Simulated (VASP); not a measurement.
Method: modified Becke-Johnson potential (mBJ), VASP's PBE PAW potentials (set 64) (plane waves; VASP).

A VASP calculation is set up with these files.

POSCAR:
```
Sn12Ge4
1
   -0.0000000000     6.4270974064     6.4270974064
    6.4420892584    -0.0102209564     6.4373183629
    6.4420892584     6.4373183629    -0.0102209564
Ge Sn
4 12
Direct
  0.0006947973   0.9993052027   0.9993052027
  0.1377116538   0.6204935356   0.6204935356
  0.4914169599   0.5085830401   0.5085830401
  0.6213012751   0.6204935356   0.6204935356
  0.1195371299   0.1219135196   0.1219135196
  0.0044567411   0.9855786416   0.5053591454
  0.1205020014   0.1219595686   0.6370364287
  0.0044567411   0.5053591454   0.9855786416
  0.1205020014   0.6370364287   0.1219595686
  0.9916915866   0.5083084134   0.5083084134
  0.5009524053   0.9990475947   0.9990475947
  0.6366358308   0.1219135196   0.1219135196
  0.5046054719   0.9855786416   0.5053591454
  0.6204649662   0.1393081751   0.6197618924
  0.5046054719   0.5053591454   0.9855786416
  0.6204649662   0.6197618924   0.1393081751
```

INCAR:
```
SYSTEM = Sn12Ge4
PREC = Accurate
ENCUT = 400
EDIFF = 1E-6
NELM = 200
ALGO = Normal
LREAL = Auto
LASPH = .TRUE.
ISMEAR = 0
SIGMA = 0.05
METAGGA = MBJ
LMIXTAU = .TRUE.
LMAXMIX = 4
LWAVE = .FALSE.
LCHARG = .FALSE.
ISIF = 0
```

KPOINTS:
```
Regular mesh
0
Gamma
  2 2 2
0 0 0
```

POTCAR, in this order: Ge_d Sn_d (PBE.64 set). Program: vasp_std. Read from the step before: WAVECAR.

The run wrote:

OUTCAR:
```
 ion  position               nearest neighbor table
   1  0.001  0.999  0.999-   7 2.70   9 2.70   5 2.70  12 2.70
   2  0.138  0.620  0.620-   3 2.63   6 2.72   8 2.72  10 2.76
   3  0.491  0.509  0.509-   2 2.63   4 2.63  14 2.75  16 2.75
   4  0.621  0.620  0.620-   3 2.63  13 2.72  15 2.72  10 2.76
   5  0.120  0.122  0.122-   1 2.70  11 2.83   8 2.86   6 2.86
   6  0.004  0.986  0.505-   2 2.72   7 2.85   5 2.86  14 2.86
   7  0.121  0.122  0.637-   1 2.70  13 2.85   6 2.85  10 2.88
   8  0.004  0.505  0.986-   2 2.72   9 2.85   5 2.86  16 2.86
   9  0.121  0.637  0.122-   1 2.70  15 2.85   8 2.85  10 2.88
  10  0.992  0.508  0.508-   4 2.76   2 2.76   9 2.88   7 2.88
  11  0.501  0.999  0.999-  16 2.83  14 2.83  12 2.83   5 2.83
  12  0.637  0.122  0.122-   1 2.70  11 2.83  13 2.86  15 2.86
  13  0.505  0.986  0.505-   4 2.72   7 2.85  12 2.86  14 2.86
  14  0.620  0.139  0.620-   3 2.75  11 2.83  13 2.86   6 2.86
  15  0.505  0.505  0.986-   4 2.72   9 2.85  12 2.86  16 2.86
  16  0.620  0.620  0.139-   3 2.75  11 2.83  15 2.86   8 2.86
  LATTYP: Found a body centered orthorhombic cell.
 ALAT       =     9.0892883188
 B/A-ratio  =     1.0031805824
 C/A-ratio  =     1.4175123579
 Subroutine PRICEL returns:
 Original cell was already a primitive cell.
 Subroutine GETGRP returns: Found  4 space group operations
The static configuration has the point symmetry C_2v.
The dynamic configuration has the point symmetry C_2v.
 Subroutine INISYM returns: Found  4 space group operations
 Subroutine IBZKPT returns following result:
 Found      5 irreducible k-points:

 Following reciprocal coordinates:
            Coordinates               Weight
  0.000000  0.000000  0.000000      1.000000
  0.500000  0.000000  0.000000      2.000000
  0.000000  0.500000 -0.000000      2.000000
  0.500000  0.500000  0.000000      2.000000
  0.000000  0.500000  0.500000      1.000000
   k-points           NKPTS =      5   k-points in BZ     NKDIM =      5   number of bands    NBANDS=    134
   number of dos      NEDOS =    301   number of ions     NIONS =     16
   total plane-waves  NPLWV = 216000
...
```

OSZICAR:
```
       N       E                     dE             d eps       ncg     rms          rms(c)
DAV:   1     0.396554624465E+04    0.39655E+04   -0.12841E+01  1554   0.149E+01    0.307E+00
DAV:   2     0.396479402818E+04   -0.75222E+00   -0.84813E+00  1348   0.107E+01    0.380E+00
DAV:   3     0.396524121287E+04    0.44718E+00   -0.80695E-01  1828   0.247E+00    0.372E+00
DAV:   4     0.396468426471E+04   -0.55695E+00   -0.80717E-02  1490   0.121E+00    0.413E+00
DAV:   5     0.396986509211E+04    0.51808E+01   -0.97139E-01  1560   0.522E+00    0.101E+00
DAV:   6     0.397072616141E+04    0.86107E+00   -0.19717E-01  1384   0.153E+00    0.806E-01
DAV:   7     0.397074413082E+04    0.17969E-01   -0.45135E-02  1394   0.731E-01    0.753E-01
DAV:   8     0.397106653721E+04    0.32241E+00   -0.12499E-02  1590   0.622E-01    0.402E-01
DAV:   9     0.397121893015E+04    0.15239E+00   -0.25622E-02  1408   0.514E-01    0.273E-01
DAV:  10     0.397124629614E+04    0.27366E-01   -0.40899E-03  1550   0.214E-01    0.251E-01
DAV:  11     0.397126231488E+04    0.16019E-01   -0.75394E-04  1610   0.122E-01    0.216E-01
DAV:  12     0.397125430084E+04   -0.80140E-02   -0.98938E-04  1636   0.174E-01    0.153E-01
DAV:  13     0.397123122418E+04   -0.23077E-01   -0.11532E-03  1514   0.166E-01    0.875E-02
DAV:  14     0.397122342139E+04   -0.78028E-02   -0.64408E-04  1604   0.108E-01    0.403E-02
DAV:  15     0.397121915331E+04   -0.42681E-02   -0.66844E-05  1602   0.319E-02    0.331E-02
DAV:  16     0.397121736420E+04   -0.17891E-02   -0.15609E-05  1436   0.155E-02    0.269E-02
DAV:  17     0.397121280179E+04   -0.45624E-02   -0.41714E-05  1490   0.280E-02    0.146E-02
DAV:  18     0.397120801923E+04   -0.47826E-02   -0.93562E-06  1074   0.136E-02    0.114E-02
DAV:  19     0.397120478481E+04   -0.32344E-02   -0.44725E-06  1026   0.691E-03    0.886E-03
DAV:  20     0.397120109497E+04   -0.36898E-02   -0.36323E-06  1066   0.740E-03    0.560E-03
DAV:  21     0.397119723728E+04   -0.38577E-02   -0.10404E-06   900   0.471E-03    0.334E-03
DAV:  22     0.397119403808E+04   -0.31992E-02   -0.15431E-06   972   0.432E-03    0.153E-03
DAV:  23     0.397119345067E+04   -0.58740E-03   -0.61515E-07   742   0.375E-03    0.137E-03
DAV:  24     0.397119334457E+04   -0.10611E-03   -0.18855E-07   742   0.183E-03    0.135E-03
DAV:  25     0.397119300093E+04   -0.34364E-03   -0.58970E-08   742   0.123E-03    0.111E-03
DAV:  26     0.397119251015E+04   -0.49078E-03   -0.35759E-08   742   0.876E-04    0.748E-04
DAV:  27     0.397119220574E+04   -0.30442E-03   -0.31423E-08   724   0.825E-04    0.490E-04
DAV:  28     0.397119118840E+04   -0.10173E-02   -0.44774E-08   724   0.148E-03    0.338E-04
DAV:  29     0.397119141350E+04    0.22509E-03   -0.35088E-08   724   0.812E-04    0.124E-04
DAV:  30     0.397119142028E+04    0.67765E-05   -0.67745E-09   724   0.399E-04    0.114E-04
DAV:  31     0.397119142509E+04    0.48194E-05   -0.28557E-09   724   0.276E-04    0.114E-04
DAV:  32     0.397119143284E+04    0.77456E-05   -0.15519E-09   724   0.199E-04    0.109E-04
DAV:  33     0.397119146863E+04    0.35793E-04   -0.12268E-09   724   0.237E-04    0.104E-04
DAV:  34     0.397119147941E+04    0.10779E-04   -0.10005E-09   724   0.153E-04    0.443E-05
DAV:  35     0.397119148556E+04    0.61480E-05   -0.49364E-10   724   0.118E-04    0.692E-05
DAV:  36     0.397119149157E+04    0.60100E-05   -0.31212E-10   724   0.903E-05    0.854E-05
DAV:  37     0.397119148719E+04   -0.43797E-05   -0.12999E-10   724   0.656E-05    0.863E-05
DAV:  38     0.397119148842E+04    0.12307E-05   -0.37488E-11   724   0.491E-05    0.828E-05
DAV:  39     0.397119147399E+04   -0.14430E-04   -0.14345E-10   724   0.425E-05    0.927E-05
DAV:  40     0.397119147350E+04   -0.48904E-06    0.21734E-11   724   0.337E-05
   1 F= 0.39711915E+04 E0= 0.39711954E+04  d E =-.791771E-02
```

### OUTCAR
```
------------------------ aborting loop because EDIFF is reached ----------------------------------------
  volume of cell :      533.91
      direct lattice vectors                 reciprocal lattice vectors
     0.000000000  6.427097406  6.427097406    -0.077614572  0.077795616  0.077795616
     6.442089258 -0.010220956  6.437318363     0.077614572 -0.077548965  0.077548965
     6.442089258  6.437318363 -0.010220956     0.077614572  0.077548965 -0.077548965
  FREE ENERGIE OF THE ION-ELECTRON SYSTEM (eV)
  ---------------------------------------------------
  free  energy   TOTEN  =      3971.1914735015 eV

  energy  without entropy=     3971.1993912121  energy(sigma->0) =     3971.19543236

     CMBJ =    1.0000

     CMBJA=   -0.0120

     CMBJB=    1.0230

     CMBJE=    0.5000

    CMBJ =    1.2020
```
(Selected blocks of OUTCAR.)

### OUTCAR
```
 val. band max:        4.9498671472   @ k =   0.0000   0.0000   0.0000

 cond. band min:       4.9959441046   @ k =   0.0000   0.0000   0.0000


 Fermi energy:         4.9682262317

 k-point     1 :       0.0000    0.0000    0.0000
  band No.  band energies     occupation
      1     -20.2943      2.00000
      2     -20.2816      2.00000
      3     -20.2609      2.00000
      4     -20.2357      2.00000
      5     -20.2347      2.00000
      6     -20.1447      2.00000
      7     -20.1439      2.00000
      8     -20.1422      2.00000
      9     -20.1410      2.00000
     10     -20.1233      2.00000
     11     -20.1162      2.00000
     12     -20.1110      2.00000
     13     -20.1086      2.00000
     14     -20.1082      2.00000
     15     -20.1040      2.00000
     16     -19.9215      2.00000
     17     -19.9186      2.00000
     18     -19.9175      2.00000
     19     -19.8872      2.00000
     20     -19.8861      2.00000
     21     -17.1674      2.00000
     22     -17.1599      2.00000
     23     -17.1561      2.00000
     24     -17.1446      2.00000
     25     -17.1396      2.00000
     26     -17.1370      2.00000
     27     -17.1280      2.00000
     28     -17.1227      2.00000
     29     -17.1037      2.00000
     30     -17.0810      2.00000
     31     -17.0808      2.00000
     32     -17.0615      2.00000
     33     -17.0517      2.00000
     34     -17.0511      2.00000
     35     -17.0508      2.00000
     36     -17.0383      2.00000
     37     -17.0241      2.00000
     38     -17.0110      2.00000
     39     -17.0031      2.00000
     40     -17.0004      2.00000
     41     -16.9995      2.00000
     42     -16.9913      2.00000
     43     -16.9908      2.00000
     44     -16.9852      2.00000
     45     -16.9803      2.00000
     46     -16.9519      2.00000
     47     -16.9282      2.00000
     48     -16.9282      2.00000
     49     -16.9240      2.00000
     50     -16.8994      2.00000
     51     -16.8948      2.00000
...
```

mBJ is a potential without an energy functional, so only the levels count. Unless said otherwise, spin-orbit coupling is left out, though it shifts the bands of the heavy elements here.

The cell's shape comes from a PBE relaxation. It is a generated 16-atom model of a diamond-type Ge–Sn alloy. Other k-points of the primitive cell fold onto Γ here, so band edges that both lie at Γ don't show that the alloy's gap is direct. The gap between the printed edges is smaller than the smearing width and rests on a coarse 2×2×2 mesh, so it says only that the cell is close to gapless at this level.
